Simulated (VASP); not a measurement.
VASP runs on NaAsF6 (space group Fm-3m) share one base input (PBEsol GGA, plane waves, VASP's PBE PAW potentials (set 64)) and change the settings named in each case.

### INCAR
```
ISIF=2
ENCUT=400   # plane-wave cut-off (eV)
PREC=Accurate
SIGMA=0.01
LASPH=.TRUE.   # aspherical one-centre terms
LCHARG=.FALSE.
LMAXMIX=4
LREAL=.FALSE.   # projection in real space or not
SYSTEM=NaAsF6
ALGO=Normal   # blocked Davidson
LWAVE=.FALSE.
EDIFF=1E-6
NELM=100
ISMEAR=0   # Gaussian
GGA=PS   # PBEsol
```

File POSCAR:
```
NaAsF6
3.9659230
  0.0000000000   1.0000000000   1.0000000000
  1.0000000000   0.0000000000   1.0000000000
  1.0000000000   1.0000000000   0.0000000000
Na As F
1 1 6
direct
  0.5000000000   0.5000000000   0.5000000000
  0.0000000000   0.0000000000   0.0000000000
  0.7816300000   0.7816300000   0.2183700000
  0.2183700000   0.2183700000   0.7816300000
  0.2183700000   0.7816300000   0.7816300000
  0.7816300000   0.2183700000   0.2183700000
  0.7816300000   0.2183700000   0.7816300000
  0.2183700000   0.7816300000   0.2183700000
```

**KPOINTS**
```
K-points
0
Gamma
4 4 4
0 0 0
```

POTCAR, in this order: Na_pv As F (PBE.64 set). Program: vasp_std.

| change | E(σ→0) (eV/atom) | pressure (GPa) | largest force (eV/Å) |
|---|---|---|---|
| base run | -4.6604 | -4.80 | 0.597 |
| GGA removed, POTCAR Na_pv As F (LDA.64 set) | -4.9692 | ___ | ___ |
| GGA_COMPAT = .FALSE., LNONCOLLINEAR = .TRUE., LSORBIT = .TRUE., MAGMOM = 0.0 0.0 0.0 0.0 0.0 0.0 0.0 0.0 0.0 0.0 0.0 0.0 0.0 0.0 0.0 0.0 0.0 0.0 0.0 0.0 0.0 0.0 0.0 0.0, program vasp_ncl | -4.6615 | -4.80 | 0.597 |
| KPOINTS 3×3×3 Γ-centred mesh | -4.6591 | -4.88 | 0.595 |

Question: What belongs in the gaps?

Answer: 
- GGA removed, POTCAR Na_pv As F (LDA.64 set), pressure (GPa): -8.07
- GGA removed, POTCAR Na_pv As F (LDA.64 set), largest force (eV/Å): 0.311

Energies of different potentials or functionals have different zeros.  At 400 eV the pressure can carry a Pulay error.

Left out are runs that ran out of time, are held back, or changed the cell or the kind of run, fixed moments of cells without a moment, rows past the twelfth, gaps on odd meshes, pressures of charged cells and columns that move by less than the noise.

The structure comes from a computed database's NaAsF6 entry (Fm-3m); how it stands against other phases isn't given here. The cell was not relaxed at this level, forces remain on its atoms, its lattice was scaled by up to 2.5 %.
